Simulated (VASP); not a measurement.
A convergence study with VASP on Cr (bcc, AFM order): one setting is varied, all else stays as given below, so the limit is that of these other settings. The cell's lengths are 1 % over those of the tabulated start and one atom is moved, so it is off equilibrium.

```
Cr
1.0
    2.90880     0.00000     0.00000
    0.00000     2.90880     0.00000
    0.00000     0.00000     2.90880
Cr
2
Direct
  0.00000   0.00000   0.00000
  0.52083   0.50000   0.50000
```
Starting moments (μB, in the order of the record's atoms Cr Cr): 1.5 -1.5.

Level of theory: PBE GGA, VASP's PBE PAW potentials (set 64) (plane waves; VASP 6.6.1). The tightest run used: 1000 eV cut-off, 14×14×14 Γ-centred mesh, first-order Methfessel-Paxton smearing of 0.10 eV, potentials Cr_pv.

| setting | E (eV/atom) | pressure (GPa) | largest force (eV/Å) | plane waves |
|---|---|---|---|---|
| ENCUT = 150 | 0.9374 | -1147.07 | 1.490 | 112 |
| ENCUT = 200 | -8.4397 | -219.57 | 0.091 | 174 |
| ENCUT = 250 | -9.4421 | -34.80 | 0.297 | 251 |
| ENCUT = 300 | -9.5192 | -7.90 | 0.308 | 304 |
| ENCUT = 350 | -9.5167 | -7.59 | 0.306 | 378 |
| ENCUT = 400 | -9.5123 | -8.31 | 0.308 | 468 |
| ENCUT = 450 | -9.5128 | -7.66 | 0.310 | 554 |

Problem. These are the cheaper rows. Estimate the results at ENCUT = 1000, and how far the last row shown lies from them.

Solution. 
| quantity | tightest run | last row shown is off by |
|---|---|---|
| E (eV/atom) | -9.5142 | 0.0014 |
| pressure (GPa) | -6.81 | -0.84 |
| largest force (eV/Å) | 0.311 | 0.000 |

Left out are rungs that failed or repeat a setting and relaxations that didn't move; long series are thinned to 24 rows.

The compound is Cr in the bcc, AFM order structure. The cell was not relaxed at this level, forces remain on its atoms. The spin order is the one that the start imposed; others were not tried in this run.
